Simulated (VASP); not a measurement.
Level of theory: PBEsol GGA, VASP's PBE PAW potentials (set 64) (plane waves; VASP).

VASP ran on this input.

INCAR:
```
ALGO = Normal
EDIFF = 1E-7
ENCUT = 400
GGA = PS
ICHARG = 11
ISMEAR = 0
ISPIN = 2
LASPH = .TRUE.
LCHARG = .FALSE.
LMAXMIX = 6
LORBIT = 11
LREAL = .FALSE.
LWAVE = .FALSE.
MAGMOM = 2.9 0.3
NELM = 100
PREC = Accurate
SIGMA = 0.05
SYSTEM = FePt
```

### KPOINTS
```
k-points along high-symmetry lines
10
Line-mode
Reciprocal
  0.000000   0.000000   0.000000 ! GAMMA
  0.000000   0.500000   0.000000 ! X

  0.000000   0.500000   0.000000 ! X
  0.500000   0.500000   0.000000 ! M

  0.500000   0.500000   0.000000 ! M
  0.000000   0.000000   0.000000 ! GAMMA

  0.000000   0.000000   0.000000 ! GAMMA
  0.000000   0.000000   0.500000 ! Z

  0.000000   0.000000   0.500000 ! Z
  0.000000   0.500000   0.500000 ! R

  0.000000   0.500000   0.500000 ! R
  0.500000   0.500000   0.500000 ! A

  0.500000   0.500000   0.500000 ! A
  0.000000   0.000000   0.500000 ! Z

  0.000000   0.500000   0.000000 ! X
  0.000000   0.500000   0.500000 ! R

  0.500000   0.500000   0.000000 ! M
  0.500000   0.500000   0.500000 ! A
```

File POSCAR:
```
FePt
2.6858780
  0.9999999269   0.0000000000   0.0000000000
  0.0000000000   0.9999999269   0.0000000000
  0.0000000000   0.0000000000   1.3824062488
Fe Pt
1 1
direct
  0.0000000000   0.0000000000   0.0000000000
  0.5000000000   0.5000000000   0.5000000000
```

POTCAR, in this order: Fe Pt (PBE.64 set). Program: vasp_std. Read from the step before: CHGCAR.

The run wrote:

File OSZICAR:
```
       N       E                     dE             d eps       ncg     rms          rms(c)
DAV:   1     0.768277762622E+02    0.76828E+02   -0.76114E+03  5664   0.111E+03
DAV:   2    -0.129193818943E+02   -0.89747E+02   -0.80613E+02  5547   0.230E+02
DAV:   3    -0.152882089710E+02   -0.23688E+01   -0.23307E+01  6863   0.458E+01
DAV:   4    -0.153141616951E+02   -0.25953E-01   -0.25936E-01  6517   0.411E+00
DAV:   5    -0.153149486654E+02   -0.78697E-03   -0.78694E-03  7070   0.775E-01
DAV:   6    -0.153149866125E+02   -0.37947E-04   -0.37947E-04  7040   0.136E-01
DAV:   7    -0.153149880485E+02   -0.14360E-05   -0.14355E-05  7109   0.267E-02
DAV:   8    -0.153149881275E+02   -0.78975E-07   -0.79530E-07  6071   0.504E-03
   1 F= -.15314988E+02 E0= -.15314085E+02  d E =-.180653E-02  mag=     3.1841
```

**OUTCAR**
```



 magnetization (x)

# of ion       s       p       d       tot
------------------------------------------
    1        0.009   0.008   2.885   2.902
    2       -0.016  -0.042   0.440   0.382
--------------------------------------------------
tot         -0.007  -0.034   3.325   3.285
```
(Selected blocks of OUTCAR.)

**OUTCAR**
```
 val. band max:        9.2311492397   @ k =   0.2778   0.2778   0.5000

 cond. band min:       9.2494625005   @ k =   0.0000   0.5000   0.0556



 spin component 1

 k-point     1 :       0.0000    0.0000    0.0000
  band No.  band energies     occupation
      1      -0.9633      1.00000
      2       2.3494      1.00000
      3       2.4973      1.00000
      4       5.4751      1.00000
      5       5.4751      1.00000
      6       5.9748      1.00000
      7       6.9391      1.00000
      8       7.0560      1.00000
      9       8.5105      1.00000
     10       8.6561      1.00000
     11       8.6561      1.00000
     12      11.0144      0.00000
     13      18.8264      0.00000
     14      20.9093      0.00000
     15      20.9093      0.00000

 k-point     2 :       0.0000    0.0556    0.0000
  band No.  band energies     occupation
      1      -0.8790      1.00000
      2       2.3983      1.00000
      3       2.5532      1.00000
      4       5.4365      1.00000
      5       5.4994      1.00000
      6       5.9987      1.00000
      7       6.9174      1.00000
      8       7.0551      1.00000
      9       8.3383      1.00000
     10       8.4312      1.00000
     11       8.6342      1.00000
     12      11.4112      0.00000
     13      18.7668      0.00000
     14      20.4635      0.00000
     15      21.0673      0.00000

 k-point     3 :       0.0000    0.1111    0.0000
  band No.  band energies     occupation
      1      -0.6323      1.00000
      2       2.5189      1.00000
      3       2.7398      1.00000
      4       5.3227      1.00000
      5       5.5716      1.00000
      6       6.0604      1.00000
      7       6.8551      1.00000
      8       7.0611      1.00000
      9       7.7129      1.00000
     10       8.2111      1.00000
     11       8.5686      1.00000
     12      12.2760      0.00000
     13      18.4389      0.00000
     14      19.5862      0.00000
...
```

The density is held fixed in this step, so its total energy and stress have no physical meaning. The occupations and moments printed here come from k-points along lines only, so they aren't those of the whole zone. FePt is a metal: the small distance between the printed "val. band max" and "cond. band min" only separates the highest filled and lowest empty levels sampled, and is no band gap. Unless said otherwise, spin-orbit coupling is left out, though it shifts the bands of the heavy elements here.

The compound is FePt in the L1_0 structure. It was relaxed first.
